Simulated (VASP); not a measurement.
VASP runs on MnAs (NiAs type) share one base input (PBE GGA, plane waves, VASP's PBE PAW potentials (set 64)) and change the settings named in each case.

INCAR:
```
SYSTEM = MnAs
PREC = Accurate
ENCUT = 400
EDIFF = 1E-6
NELM = 100
ALGO = Normal
LREAL = .FALSE.
LASPH = .TRUE.
ISMEAR = 1
SIGMA = 0.1
GGA = PE
LMAXMIX = 4
ISPIN = 2
MAGMOM = 3.6 3.6 0.0 0.0
LORBIT = 10
LWAVE = .FALSE.
LCHARG = .FALSE.
ISIF = 2
```

KPOINTS:
```
Automatic mesh
0
Gamma
9 9 5
0 0 0
```

### POSCAR
```
MnAs
1
    1.8600000000    -3.2216140000     0.0000000000
    1.8600000000     3.2216140000     0.0000000000
    0.0000000000     0.0000000000     5.7000000000
Mn As
2 2
Direct
  0.0000000000   0.0000000000   0.5000000000
  0.0000000000   0.0000000000   0.0000000000
  0.3333330000   0.6666670000   0.2500000000
  0.6666670000   0.3333330000   0.7500000000
```

POTCAR, in this order: Mn_pv As (PBE.64 set). Program: vasp_std.

| change | E (eV/atom) | P (GPa) | moment (μB) | −TS (eV) |
|---|---|---|---|---|
| base run | -7.0520 | -4.58 | 6.27 | 0.0006 |
| GGA removed, LMIXTAU = .TRUE., METAGGA = SCAN | -19.7771 | -0.59 | 7.26 | 0.0009 |
| GGA removed, LMIXTAU = .TRUE., METAGGA = TPSS | [?] | [?] | [?] | [?] |
| AGGAC = 0.0, GGA = BO, LUSE_VDW = .TRUE., PARAM1 = 0.1833333333, PARAM2 = 0.22 | -4.5273 | -5.25 | 6.07 | -0.0004 |
| IVDW = 13 | -7.4482 | -8.05 | 6.27 | 0.0006 |
| IVDW = 12 | -7.4205 | -8.12 | 6.27 | 0.0006 |
| IVDW = 11 | [?] | [?] | [?] | [?] |

Complete the blanks.

- GGA removed, LMIXTAU = .TRUE., METAGGA = TPSS, E (eV/atom): -14.8364
- GGA removed, LMIXTAU = .TRUE., METAGGA = TPSS, P (GPa): -6.22
- GGA removed, LMIXTAU = .TRUE., METAGGA = TPSS, moment (μB): 6.42
- GGA removed, LMIXTAU = .TRUE., METAGGA = TPSS, −TS (eV): -0.0011
- IVDW = 11, E (eV/atom): -7.3069
- IVDW = 11, P (GPa): -7.01
- IVDW = 11, moment (μB): 6.27
- IVDW = 11, −TS (eV): 0.0006

Energies of different potentials or functionals have different zeros. The moments were started parallel, and other spin orders were not tried in this run.

The compound is MnAs in the NiAs type structure. The cell was not relaxed at this level.
